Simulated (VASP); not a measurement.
# PbS in VASP: single point with PBEsol

Aim: the single point of PbS with PBEsol.

Everything below comes from runs of VASP 6.6.1. Logs are shortened: lines on timing, memory, paths and dates and some standing lists are left out, and cuts for length are marked.

### Step 1. The cell of the first run

The typed cell holds 8 atoms: a = 4.175 Å, b = 5.904 Å, c = 8.345 Å, α = 90.00°, β = 90.00°, γ = 90.00°.

### Step 2. Single point, PBEsol

Contents of INCAR:

```
ALGO = Normal
EDIFF = 1E-6
ENCUT = 520
GGA = PS
ISIF = 2
ISMEAR = 1
LASPH = T
LCHARG = T
LELF = T
LREAL = F
LVHAR = T
LWAVE = F
NBANDS = 50
NELM = 60
PREC = Accurate
SIGMA = 0.15
```

Contents of KPOINTS:

```
k-points
0
Gamma
  8 6 4
```

Contents of POSCAR:

```
PbS
1.0
    4.1745033102      0.0000000000      0.0000000000
    0.0000000000      5.9040279887      0.0000000000
    0.0000000000      0.0000000000      8.3452709255
Pb S
4 4
Direct
    0.0000000000      0.0000021189      0.1249941549
    0.5000000000      0.4999978811     -0.1249941549
    0.0000000000     -0.0000021189      0.6249941549
    0.5000000000      0.5000021189      0.3750058451
    0.0000000000      0.5000200687      0.1250187026
    0.5000000000      1.0000200687      0.3749812974
    0.5000000000     -0.0000200687      0.8749812974
    1.0000000000      0.4999799313      0.6250187026
```

Potentials or basis: VASP PAW PBE potentials, release 64 (Pb_d, S).

Launch:

```sh
$ cat potpaw_PBE.64/Pb_d/POTCAR potpaw_PBE.64/S/POTCAR > POTCAR
$ mpirun -np 1 vasp_std > vasp.out
```

OUTCAR:

```text
EDIFF = 1E-6
   ENCUT = 520
   GGA = PS
   ISIF = 2
   ISMEAR = 1
   LASPH = T
   LREAL = F
   NELM = 60
   PREC = Accurate

 ion  position               nearest neighbor table
   1  0.000  0.000  0.125-   6 2.95   6 2.95   7 2.95   7 2.95   5 2.95   5 2.95
   2  0.500  0.500  0.875-   8 2.95   8 2.95   5 2.95   5 2.95   7 2.95   7 2.95
   3  0.000  1.000  0.625-   7 2.95   7 2.95   6 2.95   6 2.95   8 2.95   8 2.95
   4  0.500  0.500  0.375-   5 2.95   5 2.95   8 2.95   8 2.95   6 2.95   6 2.95
   5  0.000  0.500  0.125-   4 2.95   4 2.95   2 2.95   2 2.95   1 2.95   1 2.95
   6  0.500  0.000  0.375-   1 2.95   1 2.95   3 2.95   3 2.95   4 2.95   4 2.95
   7  0.500  1.000  0.875-   3 2.95   3 2.95   1 2.95   1 2.95   2 2.95   2 2.95
   8  0.000  0.500  0.625-   2 2.95   2 2.95   4 2.95   4 2.95   3 2.95   3 2.95

  LATTYP: Found a simple orthorhombic cell.
 ALAT       =     4.1745033102
 B/A-ratio  =     1.4143066971
 C/A-ratio  =     1.9991051163

  Lattice vectors:

 A1 = (   4.1745033102,   0.0000000000,   0.0000000000)
 A2 = (   0.0000000000,   5.9040279887,   0.0000000000)
 A3 = (   0.0000000000,   0.0000000000,   8.3452709255)

Analysis of symmetry for initial positions (statically):
=====================================================================
 Subroutine PRICEL returns:
 Original cell was already a primitive cell.

 Routine SETGRP: Setting up the symmetry group for a
 simple orthorhombic supercell.

 Subroutine GETGRP returns: Found  8 space group operations
 (whereof  2 operations were pure point group operations)
 out of a pool of  8 trial point group operations.

The static configuration has the point symmetry C_1h.
 The point group associated with its full space group is D_2h.

Analysis of symmetry for dynamics (positions and initial velocities):
=====================================================================
 Subroutine PRICEL returns:
 Original cell was already a primitive cell.

 Routine SETGRP: Setting up the symmetry group for a
 simple orthorhombic supercell.

 Subroutine GETGRP returns: Found  8 space group operations
 (whereof  2 operations were pure point group operations)
 out of a pool of  8 trial point group operations.

The dynamic configuration has the point symmetry C_1h.
 The point group associated with its full space group is D_2h.

 Subroutine INISYM returns: Found  8 space group operations
 (whereof  2 operations are pure point group operations),
 and found     1 'primitive' translations

----------------------------------------------------------------------------------------

                                     Primitive cell

  volume of cell :     205.6808

  direct lattice vectors                    reciprocal lattice vectors
     4.174503310  0.000000000  0.000000000     0.239549457  0.000000000  0.000000000
     0.000000000  5.904027989  0.000000000     0.000000000  0.169375891  0.000000000
     0.000000000  0.000000000  8.345270925     0.000000000  0.000000000  0.119828345

  length of vectors
     4.174503310  5.904027989  8.345270925     0.239549457  0.169375891  0.119828345

  position of ions in fractional coordinates (direct lattice)
     0.000000000  0.000002119  0.124994155
     0.500000000  0.499997881  0.875005845
     0.000000000  0.999997881  0.624994155
     0.500000000  0.500002119  0.375005845
     0.000000000  0.500020069  0.125018703
     0.500000000  0.000020069  0.374981297
     0.500000000  0.999979931  0.874981297
     0.000000000  0.499979931  0.625018703

  ion indices of the primitive-cell ions
   primitive index   ion index
                 1           1
                 2           2
                 3           3
                 4           4
                 5           5
                 6           6
                 7           7
                 8           8

----------------------------------------------------------------------------------------

 KPOINTS: k-points

Automatic generation of k-mesh.
 Grid dimensions read from file:
 generate k-points for:    8    6    4

 Generating k-lattice:

  Cartesian coordinates                     Fractional coordinates (reciprocal lattice)
     0.029943682  0.000000000  0.000000000     0.125000000  0.000000000  0.000000000
     0.000000000  0.028229315  0.000000000     0.000000000  0.166666667  0.000000000
     0.000000000  0.000000000  0.029957086     0.000000000  0.000000000  0.250000000

  Length of vectors
     0.029943682  0.028229315  0.029957086

  Shift w.r.t. Gamma in fractional coordinates (k-lattice)
     0.000000000  0.000000000  0.000000000

 Subroutine IBZKPT returns following result:
 ===========================================

 Found     60 irreducible k-points:

 Following reciprocal coordinates:
            Coordinates               Weight
  0.000000  0.000000  0.000000      1.000000
  0.125000  0.000000  0.000000      2.000000
  0.250000  0.000000  0.000000      2.000000
  0.375000  0.000000  0.000000      2.000000
  0.500000  0.000000  0.000000      1.000000
  0.000000  0.166667  0.000000      2.000000
[... 16 lines left out ...]
  0.250000  0.000000  0.250000      4.000000
  0.375000  0.000000  0.250000      4.000000
 [... further k-points ...]
   k-points           NKPTS =     60   k-points in BZ     NKDIM =     60   number of bands    NBANDS=     50
   number of dos      NEDOS =    301   number of ions     NIONS =      8
   total plane-waves  NPLWV =  98304
   dimension x,y,z NGX =    32 NGY =   48 NGZ =   64
   dimension x,y,z NGXF=    64 NGYF=   96 NGZF=  128
   ions per type =               4   4
   NGX,Y,Z   is equivalent  to a cutoff of  12.74, 13.52, 12.75 a.u.
   NGXF,Y,Z  is equivalent  to a cutoff of  25.49, 27.03, 25.50 a.u.
 SYSTEM =  unknown system
   PREC   = accura    normal or accurate (medium, high low for compatibility)
   ISTART =      0    job   : 0-new  1-cont  2-samecut
   ICHARG =      2    charge: 1-file 2-atom 10-const
   ISPIN  =      1    spin polarized calculation?
   LNONCOLLINEAR =      F non collinear calculations
   LSORBIT =      F    spin-orbit coupling
   LASPH  =      T    aspherical Exc in radial PAW
   ENCUT  =  520.0 eV  38.22 Ry    6.18 a.u.   7.76 10.98 15.52*2*pi/ulx,y,z
   NELM   =     60;   NELMIN=  2; NELMDL= -5     # of ELM steps
   EDIFF  = 0.1E-05   stopping-criterion for ELM
   LREAL  =      F    real-space projection
   EDIFFG = 0.1E-04   stopping-criterion for IOM
   NSW    =      0    number of steps for IOM
   IBRION =     -1    ionic relax: 0-MD 1-quasi-New 2-CG
   NFREE  =      0    steps in history (QN), initial steepest desc. (CG)
   ISIF   =      2    stress and relaxation
   ISYM   =      2    0-nonsym 1-usesym 2-fastsym
   POTIM  = 0.5000    time-step for ionic-motion
   TEBEG  =    0.0;   TEEND  =   0.0 temperature during run
   PSTRESS=    0.0 pullay stress
   NELECT =      80.0000    total number of electrons
   NUPDOWN=      -1.0000    fix difference up-down
   EMIN   =  10.00;   EMAX   =-10.00  energy-range for DOS
   EFERMI =   0.00;   METHOD = LEGACY
   ISMEAR =     1;   SIGMA  =   0.15  broadening in eV -4-tet -1-fermi 0-gaus
   EFERMI_NEDOS =   21; number of points for ismear=-14 and -15
   IALGO  =     38    algorithm
   IMIX   =      4    mixing-type and parameters
     AMIX     =   0.40;   BMIX     =  1.00
     AMIX_MAG =   1.60;   BMIX_MAG =  1.00
  volume/ion in A,a.u.               =      25.71       173.50
  Fermi-wavevector in a.u.,A,eV,Ry     =   1.195016  2.258252 19.429970  1.428062
  Thomas-Fermi vector in A             =   2.330992
   LORBIT       =      0    0 simple, 1 ext, 2 COOP (PROOUT), +10 PAW based schemes
   GGA     = PS    functional components
   LHFCALC =     F    Hartree Fock is set to
   AEXX    =    0.0000 exact exchange contribution
   IVDW    =     0    specifies the selected vdW correction
   LEPSILON=     F    determine dielectric tensor
   LRPA    =     F    only Hartree local field effects (RPA)
 non-spin polarized calculation
 Methfessel and Paxton  Order N= 1 SIGMA  =   0.15
  energy-cutoff  :      520.00
  volume of cell :      205.68
 maximum number of plane-waves:      5588
 NGX is ok and might be reduce to    32
   NGX = 15   NGY = 21   NGZ = 31

 number of electron      79.9999981 magnetization

 Free energy of the ion-electron system (eV)
  ---------------------------------------------------
  ext. energy  EPLUGINS =         0.00000000
  ---------------------------------------------------
  free energy    TOTEN  =       -37.82656723 eV

  energy without entropy =      -37.82643573  energy(sigma->0) =      -37.82652339

 E-fermi :   5.9975     XC(G=0):  -9.9551

 val. band max:        5.8987222022   @ k =   0.5000   0.5000   0.0000
 cond. band min:       6.0959789031   @ k =   0.0000   0.5000   0.0000
 fundamental gap:      0.1972567009
 Fermi energy:         5.9974761653

 k-point     1 :       0.0000    0.0000    0.0000
  band No.  band energies     occupation
      1     -11.0460      2.00000
      2     -10.9275      2.00000
      3     -10.9275      2.00000
      4     -10.9148      2.00000
      5     -10.8922      2.00000
      6     -10.8922      2.00000
[... 42 lines left out ...]
     49      11.0862      0.00000
     50      11.0900      0.00000

 k-point     2 :       0.1250    0.0000    0.0000
  band No.  band energies     occupation
      1     -11.0335      2.00000
      2     -10.9483      2.00000
      3     -10.9483      2.00000
      4     -10.9082      2.00000
      5     -10.8870      2.00000
      6     -10.8844      2.00000
[... 42 lines left out ...]
     49      10.3598      0.00000
     50      10.7252      0.00000

 k-point     3 :       0.2500    0.0000    0.0000
  band No.  band energies     occupation
      1     -11.0015      2.00000
      2     -10.9917      2.00000
      3     -10.9917      2.00000
      4     -10.8988      2.00000
      5     -10.8988      2.00000
      6     -10.8907      2.00000
[... 42 lines left out ...]
     49      10.1771      0.00000
     50      10.3951      0.00000

 k-point     4 :       0.3750    0.0000    0.0000
  band No.  band energies     occupation
      1     -11.0306      2.00000
      2     -11.0306      2.00000
      3     -10.9624      2.00000
      4     -10.9107      2.00000
      5     -10.9107      2.00000
      6     -10.9027      2.00000
[... 999 lines left out ...]
 k-point    23 :       0.2500    0.0000    0.2500
  band No.  band energies     occupation
      1     -10.9991      2.00000
      2     -10.9975      2.00000
      3     -10.9714      2.00000
      4     -10.9064      2.00000
      5     -10.9035      2.00000
      6     -10.8934      2.00000
[... 42 lines left out ...]
     49      10.3714      0.00000
     50      10.6029      0.00000

 k-point    24 :       0.3750    0.0000    0.2500
  band No.  band energies     occupation
      1     -11.0235      2.00000
      2     -11.0113      2.00000
      3     -10.9715      2.00000
      4     -10.9277      2.00000
      5     -10.9110      2.00000
      6     -10.9020      2.00000
[... 42 lines left out ...]
     49      10.3156      0.00000
     50      10.3490      0.00000

 [... further k-points ...]

------------------------ aborting loop because EDIFF is reached ----------------------------------------

  FORCE on cell =-STRESS in cart. coord.  units (eV):
  Direction    XX          YY          ZZ          XY          YZ          ZX
  --------------------------------------------------------------------------------------
  -------------------------------------------------------------------------------------
  Total       -0.0707333     -0.0639848     -0.0490190      0.0000000      0.0000000      0.0000000
  in kB       -0.5509863     -0.4984179     -0.3818402      0.0000000      0.0000000      0.0000000
  external PRESSURE =      -0.4770815 kB  Pullay stress =       0.0000000 kB

 VOLUME and BASIS-vectors are now :
 -----------------------------------------------------------------------------
  energy-cutoff  :      520.00
  volume of cell :      205.68
      direct lattice vectors                 reciprocal lattice vectors
     4.174503310  0.000000000  0.000000000     0.239549457  0.000000000  0.000000000
     0.000000000  5.904027989  0.000000000     0.000000000  0.169375891  0.000000000
     0.000000000  0.000000000  8.345270925     0.000000000  0.000000000  0.119828345

 POSITION                                       TOTAL-FORCE (eV/Angst)
 -----------------------------------------------------------------------------------
      0.00000      0.00001      1.04311        -0.000000      0.000048      0.000005
      2.08725      2.95200      7.30216         0.000000     -0.000048     -0.000005
      0.00000      5.90402      5.21575        -0.000000     -0.000048      0.000005
      2.08725      2.95203      3.12953         0.000000      0.000048     -0.000005
      0.00000      2.95213      1.04331        -0.000000     -0.000196     -0.000154
      2.08725      0.00012      3.12932        -0.000000     -0.000196      0.000154
      2.08725      5.90391      7.30196        -0.000000      0.000196      0.000154
      0.00000      2.95190      5.21595        -0.000000      0.000196     -0.000154
 -----------------------------------------------------------------------------------
    total drift:                                0.000000      0.000000     -0.000000

  FREE ENERGIE OF THE ION-ELECTRON SYSTEM (eV)
  ---------------------------------------------------
  free  energy   TOTEN  =       -37.8265672288 eV

  energy  without entropy=      -37.8264357252  energy(sigma->0) =      -37.82652339
```

Wall time 3.5 min (1 thread of Intel Xeon 6975P-C (Granite Rapids), shared host); peak memory 0.59 GiB.

Results:

```yaml
Free_energy: -37.8266 eV
Pressure: 0.0 GPa
Band_gap_on_the_k_mesh: 0.20 eV
```

Levels at points of the mesh, in eV from the valence-band top:
```csv
k point,band 37,band 38,band 39,band 40,band 41,band 42,band 43,band 44
"(0.00, 0.00, 0.00)",-1.98,-1.98,-0.86,-0.86,1.33,1.33,2.34,2.34
"(0.50, 0.00, 0.00)",-1.98,-1.98,-0.85,-0.85,1.33,1.33,2.35,2.35
"(0.00, 0.50, 0.00)",-1.81,-1.81,0.00,0.00,0.20,0.20,1.84,1.84
"(0.50, 0.50, 0.00)",-1.07,-1.07,0.00,0.00,0.20,0.20,1.84,1.84
"(0.00, 0.00, 0.50)",-1.94,-1.94,-1.25,-1.25,2.57,2.57,3.24,3.24
"(0.50, 0.00, 0.50)",-2.30,-2.30,-2.30,-2.30,3.34,3.34,3.34,3.34
"(0.00, 0.50, 0.50)",-1.15,-1.15,-1.15,-1.15,1.48,1.48,1.48,1.48
"(0.50, 0.50, 0.50)",-1.04,-1.04,-1.04,-1.04,1.43,1.43,1.43,1.43
```

Caveat: the PAW data sets were made with another functional, which shifts forces and pressure a little; spin-orbit coupling is left out, which moves the levels of the heavy elements. A k mesh can miss the band edges.
